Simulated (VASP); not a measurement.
Output of a VASP run:

OSZICAR:
```
       N       E                     dE             d eps       ncg     rms          rms(c)
DAV:   1     0.628144715758E+03    0.62814E+03   -0.32985E+04  1456   0.129E+03
DAV:   2    -0.834167490596E+01   -0.63649E+03   -0.61430E+03  1646   0.399E+02
DAV:   3    -0.601196595915E+02   -0.51778E+02   -0.51493E+02  1820   0.123E+02
DAV:   4    -0.619797450179E+02   -0.18601E+01   -0.18562E+01  1982   0.178E+01
DAV:   5    -0.620372663021E+02   -0.57521E-01   -0.57515E-01  1772   0.221E+00    0.327E+01
DAV:   6    -0.561228305441E+02    0.59144E+01   -0.26534E+01  1560   0.349E+01    0.173E+01
DAV:   7    -0.561337938740E+02   -0.10963E-01   -0.23950E+00  1768   0.837E+00    0.988E+00
DAV:   8    -0.560629088218E+02    0.70885E-01   -0.30741E-01  1578   0.377E+00    0.427E+00
DAV:   9    -0.561449869671E+02   -0.82078E-01   -0.37055E-02  1658   0.145E+00    0.549E-01
DAV:  10    -0.561449457864E+02    0.41181E-04   -0.21962E-02  1486   0.794E-01    0.341E-01
DAV:  11    -0.561458367617E+02   -0.89098E-03   -0.23532E-03  1644   0.383E-01    0.101E-01
DAV:  12    -0.561460130834E+02   -0.17632E-03   -0.19467E-04  1554   0.907E-02    0.326E-02
DAV:  13    -0.561460741020E+02   -0.61019E-04   -0.33650E-05  1494   0.374E-02    0.225E-02
DAV:  14    -0.561460823148E+02   -0.82128E-05   -0.10129E-05  1438   0.185E-02    0.767E-03
DAV:  15    -0.561460824714E+02   -0.15661E-06   -0.96000E-07  1080   0.716E-03
   1 F= -.56146082E+02 E0= -.56146082E+02  d E =-.645817E-12  mag=     5.0000
```

### OUTCAR
```
------------------------ aborting loop because EDIFF is reached ----------------------------------------
  FORCE on cell =-STRESS in cart. coord.  units (eV):
  Direction    XX          YY          ZZ          XY          YZ          ZX
  --------------------------------------------------------------------------------------
  Total       -8.7748762     -8.7748762     -8.7748762      0.0000000      0.0000000      0.0000000
  in kB      -99.3820373    -99.3820373    -99.3820373      0.0000000      0.0000000      0.0000000
  external PRESSURE =     -99.3820373 kB  Pullay stress =       0.0000000 kB
  volume of cell :      141.46
      direct lattice vectors                 reciprocal lattice vectors
     0.000000000  4.135594000  4.135594000    -0.120901617  0.120901617  0.120901617
     4.135594000  0.000000000  4.135594000     0.120901617 -0.120901617  0.120901617
     4.135594000  4.135594000  0.000000000     0.120901617  0.120901617 -0.120901617
 POSITION                                       TOTAL-FORCE (eV/Angst)
 -----------------------------------------------------------------------------------
      4.13559      4.13559      4.13559         0.000000      0.000000     -0.000000
      0.00000      0.00000      0.00000         0.000000      0.000000     -0.000000
      2.10915      4.13559      4.13559         0.195343      0.000000     -0.000000
      6.16204      4.13559      4.13559        -0.195343      0.000000     -0.000000
      4.13559      2.10915      4.13559         0.000000      0.195343     -0.000000
      4.13559      6.16204      4.13559         0.000000     -0.195343     -0.000000
      4.13559      4.13559      2.10915         0.000000      0.000000      0.195343
      4.13559      4.13559      6.16204         0.000000      0.000000     -0.195343
 -----------------------------------------------------------------------------------
    total drift:                               -0.000000     -0.000000     -0.000000
  FREE ENERGIE OF THE ION-ELECTRON SYSTEM (eV)
  ---------------------------------------------------
  free  energy   TOTEN  =       -56.1460824714 eV

  energy  without entropy=      -56.1460824714  energy(sigma->0) =      -56.14608247

 total charge

# of ion       s       p       d       tot
------------------------------------------
    1        2.175   6.072   1.298   9.545
    2        0.152   6.141   4.936  11.229
    3        1.770   4.382   0.000   6.152
    4        1.770   4.382   0.000   6.152
    5        1.770   4.382   0.000   6.152
    6        1.770   4.382   0.000   6.152
    7        1.770   4.382   0.000   6.152
    8        1.770   4.382   0.000   6.152
--------------------------------------------------
tot         12.949  38.506   6.234  57.689

 magnetization (x)

# of ion       s       p       d       tot
------------------------------------------
    1        0.004   0.003   0.042   0.048
    2        0.017   0.018   4.542   4.577
    3        0.003   0.021   0.000   0.025
    4        0.003   0.021   0.000   0.025
    5        0.003   0.021   0.000   0.025
    6        0.003   0.021   0.000   0.025
    7        0.003   0.021   0.000   0.025
    8        0.003   0.021   0.000   0.025
--------------------------------------------------
tot          0.040   0.149   4.584   4.772
```
(Selected blocks of OUTCAR.)

POSCAR:
```
ZrMnF6
1
    0.0000000000     4.1355940000     4.1355940000
    4.1355940000     0.0000000000     4.1355940000
    4.1355940000     4.1355940000     0.0000000000
Zr Mn F
1 1 6
Direct
  0.5000000000   0.5000000000   0.5000000000
  0.0000000000   0.0000000000   0.0000000000
  0.7450000000   0.2550000000   0.2550000000
  0.2550000000   0.7450000000   0.7450000000
  0.2550000000   0.7450000000   0.2550000000
  0.7450000000   0.2550000000   0.7450000000
  0.2550000000   0.2550000000   0.7450000000
  0.7450000000   0.7450000000   0.2550000000
```

Task: Write an INCAR and KPOINTS that could have produced this output.

Result: Several could match; the one computed here: the input of the run itself, PBEsol GGA, plane waves, VASP's PBE PAW potentials (set 64).

### INCAR
```
# general
SYSTEM  = ZrMnF6
PREC    = Accurate
ENCUT   = 400
LREAL   = .FALSE.
LASPH   = .TRUE.

# electronic loop
EDIFF   = 1E-6
NELM    = 100
ALGO    = Normal
LMAXMIX = 4

# smearing
ISMEAR  = -1
SIGMA   = 0.02

# functional
GGA     = PS

# spin
ISPIN   = 2

# ions
ISIF    = 2

# output
LWAVE   = .FALSE.
LCHARG  = .FALSE.
LORBIT  = 11
```

**KPOINTS**
```
Regular mesh
0
gamma
4 4 4
0 0 0
```

POTCAR, in this order: Zr_sv Mn_pv F (PBE.64 set). Program: vasp_std. The INCAR's line for the spin-polarised start is left out here.

At this cut-off the stress carries a Pulay error, which pulls relaxed volumes low. The run has a spin-polarised start. Other spin orders were not tried in this run.

The structure comes from a computed database's ZrMnF6 entry; how it stands against other phases isn't given here. The cell was not relaxed at this level.
